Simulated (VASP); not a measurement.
VASP runs on ScIn2 (space group Cmmm) share one base input (PBEsol GGA, plane waves, VASP's PBE PAW potentials (set 64)) and change the settings named in each case.

**POSCAR**
```
ScIn2
1
    2.2341000000    -6.8285900000     0.0000000000
    2.2341000000     6.8285900000     0.0000000000
    0.0000000000     0.0000000000     4.4588900000
Sc In
2 4
Direct
  0.8435700000   0.1564300000   0.5000000000
  0.1564300000   0.8435700000   0.5000000000
  0.6760800000   0.3239200000   0.0000000000
  0.3239200000   0.6760800000   0.0000000000
  0.5000000000   0.5000000000   0.5000000000
  0.0000000000   0.0000000000   0.0000000000
```

**INCAR**
```
# general
SYSTEM  = ScIn2
PREC    = Accurate
ENCUT   = 300   # plane-wave cut-off (eV)
LREAL   = F   # projection in real space or not
LASPH   = T   # aspherical one-centre terms

# electronic loop
EDIFF   = 1E-6   # SCF stop (eV)
NELM    = 100   # most electronic steps
ALGO    = Normal   # blocked Davidson
LMAXMIX = 4   # l cut-off of mixed one-centre charges

# smearing
ISMEAR  = 0   # Gaussian
SIGMA   = 0.272   # width (eV)

# functional
GGA     = PS   # PBEsol

# ions
ISIF    = 2   # forces and stress, cell fixed

# output
LWAVE   = F
LCHARG  = F
```

**KPOINTS**
```
K-points
0
Gamma
4 4 4
0 0 0
```

POTCAR, in this order: Sc_sv In_d (PBE.64 set). Program: vasp_std.

```json
[
 {"change": "base run", "E(σ→0) (eV/atom)": "-4.6162", "pressure (GPa)": "-2.73", "largest force (eV/Å)": "0.019", "−TS (eV)": "-0.1201"},
 {"change": "GGA removed, POTCAR Sc_sv In_d (LDA.64 set)", "E(σ→0) (eV/atom)": "-4.8325", "pressure (GPa)": "-5.15", "largest force (eV/Å)": "0.062", "−TS (eV)": "-0.1222"},
 {"change": "GGA_COMPAT = .FALSE., LNONCOLLINEAR = .TRUE., LSORBIT = .TRUE., MAGMOM = 0.0 0.0 0.0 0.0 0.0 0.0 0.0 0.0 0.0 0.0 0.0 0.0 0.0 0.0 0.0 0.0 0.0 0.0, program vasp_ncl", "E(σ→0) (eV/atom)": "-4.6427", "pressure (GPa)": "-2.76", "largest force (eV/Å)": "0.022", "−TS (eV)": "-0.1202"},
 {"change": "KPOINTS 8×8×7 Γ-centred mesh", "E(σ→0) (eV/atom)": "-4.6221", "pressure (GPa)": "?", "largest force (eV/Å)": "?", "−TS (eV)": "?"}
]
```

### Question
Fill in the missing entries.

### Answer

- KPOINTS 8×8×7 Γ-centred mesh, pressure (GPa): -2.63
- KPOINTS 8×8×7 Γ-centred mesh, largest force (eV/Å): 0.025
- KPOINTS 8×8×7 Γ-centred mesh, −TS (eV): -0.1186

Energies of different potentials or functionals have different zeros.  Unless said otherwise, spin-orbit coupling is left out, though it shifts the bands of the heavy elements here. At 300 eV the pressure can carry a Pulay error.

Left out are runs that ran out of time, are held back, or changed the cell or the kind of run, fixed moments of cells without a moment, rows past the twelfth, gaps on odd meshes, pressures of charged cells and columns that move by less than the noise.

The structure comes from a computed database's ScIn2 entry; how it stands against other phases isn't given here. The cell was not relaxed at this level.
